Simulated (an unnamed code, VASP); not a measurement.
# Te2Pd in two plane-wave programs, part 2 of 2

Wanted: the spread between two codes on one cell, functional and k mesh. The cell is taken from a series of runs on this material, whose earlier steps may have relaxed, scaled, displaced or heated it; both programs get it as it stands.

VASP 6.6.1 and the unnamed code.

So far: Set-up; VASP: zone-centre phonons, LDA.

**3. The unnamed code: zone-centre phonons, LDA**

Level of this step: the unnamed code beside VASP: Kohn-Sham DFT, plane waves, LDA (unnamed code).

The unnamed code runs on its PAW soft_1 files.

The same cell, functional (in two slightly different forms), mesh and smearing now go to the unnamed code, which takes its cutoff from its data sets.

Contents of input.yaml:

```yaml
crystal:
  lattice:
    - [3.7503792358, 0.0, 0.0]
    - [-1.8751896179, 3.2154444551, 0.0]
    - [0.0, 0.0, 31.0]
  atoms:
    - { symbol: Pd, position: [0.3321812121, 0.6643624242, 0.3225806452] }
    - { symbol: Te, position: [0.6672427273, 0.3344854546, 0.3729870293] }
    - { symbol: Te, position: [0.6672427273, 0.3344854546, 0.272174261] }
  periodic: [true, true, false]
kpoints:
  mp_grid: { grid: [15, 15, 1] }
hamiltonian:
  xc: lda
  pseudopotentials: { kind: paw, paw: { folder: soft_1 }, xc_functional: pbe }
scf:
  occupations: { method: methfessel_paxton, width: 0.2 }
output:
  eigenvalues: true
phonons:
  method: dfpt
```

Command:

```bash
$ dft run input.yaml --threads 4 --pin off --max-ram 16384MiB --backend cpu --events-out ev --progress --plain --runs-dir out
```

Numbers of over 12 decimals in the logs are rounded to 6 here.

Output:

```text
Warning: crystal.symmetry: narrowed to the stabiliser of the run's FFT grids — unitary ops 4 → 2. A phonons.method: dfpt run fills in the rows of the dynamical matrix that it does not solve by its symmetry operations, which is exact only for operations that map its FFT grids onto themselves: filled in by any other, the frequencies could depend on the order in which like atoms are typed, or, by more than the grids' own error, on where the crystal sits among the grids' points. Excluded: 2 operations. The run can therefore solve more perturbations, solve them on more k-points, or both, and cost more. [rest of the remark cut]
Engine: dft, aarch64-unknown-linux-gnu
Pseudopotentials: kind: paw
Pseudopotential: Pd, paw, valence charge 18, recommended cutoff 420 eV (normal), soft_1/Pd.paw
Pseudopotential: Te, paw, valence charge 16, recommended cutoff 420 eV (normal), soft_1/Te.paw
Functional definition: SPW92
  exchange = slater_x
  correlation = pw_c
Crystal: 3 atoms, lattice volume = 373.833 Å³
Basis set: ecut = 420 eV, 7347 PW (Γ), exchange–correlation on 54×54×432 points (8 copies of the dense FFT grid, shifted against one another)
Bands: 30, of which v1, the nominal top of the filled ones, is band 25 counted from 1 (24 counted from 0)
Symmetry: 4 space group operations
k-points: 64 of 225 (irreducible under 2 space group operations, time reversal used)
Non-local potential: Pd, projectors of the file, l = 0: 2, l = 1: 2, l = 2: 2, l = 3: 1
Non-local potential: Te, projectors of the file, l = 0: 2, l = 1: 2, l = 2: 2, l = 3: 1
PAW form: soft (Blöchl's): semilocal exchange-correlation on the pseudo side does not see the compensation charge
PAW frozen core: Pd, regenerated for the run's functional, and the local potential with it (the file was generated under x = pbe(κ = 0.804, μ = 0.219515), c = pbe(β = 0.066725))
PAW frozen core: Te, regenerated for the run's functional, and the local potential with it (the file was generated under x = pbe(κ = 0.804, μ = 0.219515), c = pbe(β = 0.066725))
PAW one-centre angular grid: Pd, 590 points (default); XC on 64 Gauss nodes
PAW one-centre angular grid: Te, 590 points (default); XC on 64 Gauss nodes
Initial density: superposition of atomic densities (neutral atoms: chi_scale 0, normalization atom)
Initial wavefunctions: pseudopotential atomic-orbital guess
Functional: x = slater, c = lda
SCF iter   1: F=—  HF=-20502.263647 eV  |F-HF|=—  |Δ(HF+E_count)|=         —  Δρ=6.18e-2  dr2=2.21e1  ethr=3.10e-3  ⟨swp⟩=16.5  Hψ=14390  notcnv=0
preconditioner: auto → LDOS  [metal: Δε(μ)=0.043 eV  Ē_g=7.881 eV  σ=0.200 eV  W_gap=0.18  n_scr=30 (ndim 8)  ℏωp=9.0 eV  f_vac=0.763  D(μ)=2.80/eV (n_scr^D=10)  β→1.0]
SCF iter   2: F=—  HF=-20499.869642 eV  |F-HF|=—  |Δ(HF+E_count)|=    2.39e0  S|Δr|=    0.00e0  Δρ=1.76e-2  dr2=2.27e0  ethr=3.10e-3  ⟨swp⟩=4.0  Hψ=5379  notcnv=0  defer=2
SCF iter   3: F=—  HF=-20499.654868 eV  |F-HF|=—  |Δ(HF+E_count)|=   2.15e-1  S|Δr|=    0.00e0  Δρ=2.00e-2  dr2=1.50e0  ethr=3.10e-3  ⟨swp⟩=4.3  Hψ=5489  notcnv=0  defer=7
SCF iter   4: F=—  HF=-20499.285440 eV  |F-HF|=—  |Δ(HF+E_count)|=   3.69e-1  S|Δr|=    0.00e0  Δρ=2.82e-3  dr2=9.44e-2  ethr=3.00e-3  ⟨swp⟩=3.9  Hψ=4565  notcnv=0  defer=7
SCF iter   5: F=—  HF=-20499.273656 eV  |F-HF|=—  |Δ(HF+E_count)|=   1.18e-2  S|Δr|=    0.00e0  Δρ=7.38e-4  dr2=4.14e-3  ethr=1.89e-4  ⟨swp⟩=3.0  Hψ=4096  notcnv=0  defer=7
SCF iter   6: F=—  HF=-20499.274717 eV  |F-HF|=—  |Δ(HF+E_count)|=   1.06e-3  S|Δr|=    0.00e0  Δρ=2.15e-4  dr2=4.06e-4  ethr=8.29e-6  ⟨swp⟩=3.2  Hψ=3560  notcnv=0  defer=7
SCF iter   7: F=—  HF=-20499.274755 eV  |F-HF|=—  |Δ(HF+E_count)|=   3.86e-5  S|Δr|=    0.00e0  Δρ=4.87e-5  dr2=2.17e-5  ethr=8.12e-7  ⟨swp⟩=3.1  Hψ=3591  notcnv=0  defer=7
SCF iter   8: F=—  HF=-20499.274758 eV  |F-HF|=—  |Δ(HF+E_count)|=   2.60e-6  S|Δr|=    0.00e0  Δρ=1.95e-5  dr2=2.62e-6  ethr=4.34e-8  ⟨swp⟩=3.5  Hψ=4010  notcnv=0  defer=7
SCF iter   9: F=—  HF=-20499.274835 eV  |F-HF|=—  |Δ(HF+E_count)|=   7.66e-5  S|Δr|=    0.00e0  Δρ=1.01e-5  dr2=5.54e-7  ethr=5.24e-9  ⟨swp⟩=3.7  Hψ=4238  notcnv=0  defer=7
SCF iter  10: F=—  HF=-20499.274834 eV  |F-HF|=—  |Δ(HF+E_count)|=   1.27e-7  S|Δr|=    0.00e0  Δρ=3.20e-6  dr2=5.24e-8  ethr=1.11e-9  ⟨swp⟩=3.0  Hψ=3846  notcnv=0  defer=7
SCF iter  11: F=—  HF=-20499.274835 eV  |F-HF|=—  |Δ(HF+E_count)|=   1.08e-7  S|Δr|=    0.00e0  Δρ=8.51e-7  dr2=2.94e-9  ethr=1.05e-10  ⟨swp⟩=3.9  Hψ=4483  notcnv=0  defer=7
SCF iter  12: F=—  HF=-20499.274835 eV  |F-HF|=—  |Δ(HF+E_count)|=   1.89e-8  S|Δr|=    0.00e0  Δρ=3.46e-7  dr2=3.93e-10  ethr=5.89e-12  ⟨swp⟩=3.3  Hψ=4175  notcnv=0  defer=7
SCF iter  13: F=—  HF=-20499.274835 eV  |F-HF|=—  |Δ(HF+E_count)|=  6.33e-10  S|Δr|=    0.00e0  Δρ=1.05e-7  dr2=4.57e-11  ethr=1.00e-12  ⟨swp⟩=3.1  Hψ=4203  notcnv=0  defer=7
SCF iter  14: F=-20499.274835 eV  HF=-20499.274835 eV  |F-HF|=5.46e-11  |Δ(HF+E_count)|=  9.75e-10  S|Δr|=    0.00e0  Δρ=1.71e-8  dr2=1.06e-12  ethr=1.00e-12  ⟨swp⟩=18.5  Hψ=16010  notcnv=0
SCF 1 converged in 14 iterations: F = -20499.274835 eV  dr2 = 1.06e-12
  greatest PAW one-centre occupation: 0.999 electrons in one spin orbital (limit 2), on the Te atom at site 2 (counted from 0), in its partial waves of l = 2
DFPT response loops at Γ: preconditioner auto → none (partly filled bands, converged f_vac=0.765); β = 0.50; Broyden in place of MSR1
SCF converged after 14 iterations
Stability not checked: this state was not tested for a lower state beside it, because cold or Methfessel-Paxton smearing, or corrected tetrahedra, fill the levels in a way that the test cannot read (fill_not_monotonic; see scf.lower_state_search)
Free energy (F): -20499.274835 eV
Harris-Foulkes:  -20499.274835 eV  (|F-HF|=5.46e-11)
Internal energy: -20499.266796 eV  (E = F + TS)
E sigma→0 (E₀):  -20499.272825 eV
Entropy (-TS):   -0.008038 eV (-2.679 meV/atom)
Fermi energy:    -4.539497 eV
--- Per-component energies (eV) ---
  E_band       = -1557.468079
  E_kinetic    = 797.255082
  E_local      = -121872.263795  (includes V_loc(G=0)·N_el)
  E_nonlocal   = 518.060513
  E_hartree    = 60301.766126
  E_xc         = -382.705696
  E_vxc        = -381.288825  (∫ρ·V_xc dr)
  E_paw        = -12719.130614  (= ΣΔE_a)
  E_vpaw       = -1222.763754  (= ΣTr[D̂ρ^β])
  E_aug_tail   = 0.000341  (compensation charges beyond the density's cutoff)
  E_ewald      = 52855.713227
  E_core_change = 2.038019  (= ΣΔE_core)
  E_smearing   = -0.008038  (= −TS)
  E_closure    = -0.000000  (closes the sum)
  Σ components = -20499.274835   (vs F -20499.274835, Δ=0.00e0)
--- Band table (eV; the first three rows and the last of 64) ---
  k-point 0: bands = [... 21 lower, -7.1976, -5.8993, -3.3138, -3.2244, -3.1331, -3.1033, -0.9640 (-0.9643°), -0.3779, ... 1 higher]
  k-point 1: bands = [... 21 lower, -7.2170, -5.8236, -3.6066, -3.4540, -3.4087, -3.1361, -0.8275 (-0.8280°), -0.3089, ... 1 higher]
  k-point 2: bands = [... 21 lower, -7.2867, -5.6434, -4.3826, -4.0747, -3.8186, -3.1448, -0.5982 (-0.5988°), -0.1169, ... 1 higher]
  k-point 63: bands = [... 21 lower, -7.8823, -6.9410, -6.8513, -5.9172, -4.4655, -3.3738, -0.5591, 1.1498, ... 1 higher]
  ° read free of the cell's end (the report's vacuum.weakly_bound_levels)
--- Phonons (Γ-DFPT): 9 representative perturbations + reference, on 64 of 225 k-points (Σ response iterations 40) ---
  ASR residual: 6.346e-5 → 0.000e0 eV/Å²; symmetrization residual: 3.209e-5 eV/Å²
  The last average, over the group as it would stand without the narrowing to the FFT grids, took up to 6.307e-6 eV/Å² of the zone centre's force constants
  ASR residual per site (eV/Å²): 6.35e-5 2.78e-5 3.23e-5
  Γ frequencies (cm⁻¹): 0.00 0.00 0.00 97.36 97.66 144.51 157.63 159.26 159.90
  non-analytic LO–TO correction: not included (Born effective charges unavailable; polar crystals: no LO–TO splitting at Γ)
```

Elapsed: 4.7 min, on 4 threads of Arm Neoverse V1, shared host; peak memory 2.2 GiB.

Reading the cycles: dr2 is the Hartree energy of the density residual (eV), the measure of convergence; HF is the Harris–Foulkes estimate of the energy, which meets the free energy F at convergence.

**4. Differences**

Known differences besides the potentials themselves: the unnamed code cuts the interaction across the vacuum, VASP repeats the sheet without a dipole correction; the data sets hold 50 valence electrons in the unnamed code (on its PAW soft_1 files) and 22 in VASP; the cutoff is 420 eV in the unnamed code and 500 eV in VASP; VASP's log shows a relativistic correction to its local exchange, the unnamed code's none. Total energies have different zeros and are not compared.

Compared:

```tsv
quantity	unnamed code	VASP	difference
optical mode 1 (cm⁻¹)	97.4	97.6	-0.21 %
optical mode 2 (cm⁻¹)	97.7	97.8	-0.18 %
optical mode 3 (cm⁻¹)	144.5	145.7	-0.81 %
optical mode 4 (cm⁻¹)	157.6	158.0	-0.20 %
optical mode 5 (cm⁻¹)	159.3	159.6	-0.21 %
optical mode 6 (cm⁻¹)	159.9	160.4	-0.31 %
```

Modes are paired by rising frequency, not by their patterns, so a pair may set unlike modes beside each other; they are those without the splitting of longitudinal modes. Where the cell holds vacuum, a pressure given here is an average over it and none of the material.

**5. What came out**

* r.m.s. difference of the optical zone-centre modes, each program's sorted by frequency (zone-centre phonons, LDA): 0.57 cm⁻¹
* difference in optical mode 3 (zone-centre phonons, LDA): -0.8 %

What this shows: The r.m.s. difference of the optical zone-centre modes, each program's sorted by frequency is 0.57 cm⁻¹ (zone-centre phonons, LDA). The data sets hold unlike numbers of valence electrons (50 in the unnamed code and 22 in VASP), so part of the differences may come from the potentials. Among the rows given in per cent, the largest difference of the zone-centre phonons, LDA pair is in optical mode 3, -0.8 %. Such differences can come from data sets, numerical settings and the points named under the comparisons, not from the functional's error against experiment.

[Lines on the potential files, build, host, timing and source positions are cut from VASP's logs without a mark.]

[Logs are printed without paths, hosts, clocks, repeated set-up lines and the standing remarks that a program may print on its own settings, such as how far it seeks lower states.]

[Hosts, paths, dates, database ids (printed as entryN), source tags and the programs' standing remarks are cut or masked in the printed files.]

[VASP runs that did not converge can be left out without a line of their own.]
